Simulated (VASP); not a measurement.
Input for VASP

### KPOINTS
```
Automatic mesh
0
Gamma
3 3 4
0 0 0
```

**INCAR**
```
! general
SYSTEM  = FeTe2
PREC    = Accurate
ENCUT   = 300
LREAL   = .False.   ! projection in real space or not
LASPH   = .True.   ! aspherical one-centre terms

! electronic loop
EDIFF   = 1E-6   ! SCF stop (eV)
NELM    = 100   ! most electronic steps
ALGO    = Normal   ! blocked Davidson
LMAXMIX = 4

! smearing
ISMEAR  = -1   ! Fermi-Dirac
SIGMA   = 0.1

! ions
ISIF    = 2   ! forces and stress, cell fixed

! output
LWAVE   = .False.
LCHARG  = .False.
```

### POSCAR
```
FeTe2
1
    5.2440500000     0.0000000000     0.0000000000
    0.0000000000     6.2427700000     0.0000000000
    0.0000000000     0.0000000000     3.8744600000
Fe Te
2 4
Direct
  0.0000000000   0.0000000000   0.0000000000
  0.5000000000   0.5000000000   0.5000000000
  0.2243300000   0.3627900000   0.0000000000
  0.7756700000   0.6372100000   0.0000000000
  0.7243300000   0.1372100000   0.5000000000
  0.2756700000   0.8627900000   0.5000000000
```

POTCAR, in this order: Fe Te (LDA.64 set). Program: vasp_std.

Write an equivalent input for the unnamed code.

One equivalent input (not run):
Unnamed-code input:
```yaml
crystal:
  lattice:
    - [5.2440500, 0.0000000, 0.0000000]
    - [0.0000000, 6.2427700, 0.0000000]
    - [0.0000000, 0.0000000, 3.8744600]
  atoms:
    - { symbol: Fe, position: [0.0000000, 0.0000000, 0.0000000] }
    - { symbol: Fe, position: [0.5000000, 0.5000000, 0.5000000] }
    - { symbol: Te, position: [0.2243300, 0.3627900, 0.0000000] }
    - { symbol: Te, position: [0.7756700, 0.6372100, 0.0000000] }
    - { symbol: Te, position: [0.7243300, 0.1372100, 0.5000000] }
    - { symbol: Te, position: [0.2756700, 0.8627900, 0.5000000] }
kpoints:
  mp_grid: { grid: [3, 3, 4] }
hamiltonian:
  xc: lda
  pseudopotentials: { kind: paw }
scf:
  occupations: { method: fermi_dirac, width: 0.1 }
  max_iter: 100
output: { forces: true, stress: true, eigenvalues: true }
```
The two are equivalent in intent, not identical: each code has its own PAW files, so the cut-off isn't converted (ENCUT is set for VASP's; basis.ecutwfc is left out, and the unnamed code then takes the one that its files recommend); the unnamed code stops its SCF on the density residual and VASP on the energy change (EDIFF); the unnamed code's lda is the Perdew-Wang form, while the LDA potentials of VASP carry Perdew-Zunger's.

The structure comes from a computed database's FeTe2 entry (Pnnm); how it stands against other phases isn't given here. The cell was not relaxed at this level. The k-mesh is coarse (spacing up to 0.41 per Å, 2π included), so the numbers may not be converged in it. The run is one of a series of settings (GGA removed, POTCAR Fe Te (LDA.64 set) against the base run), some of them coarse on purpose.
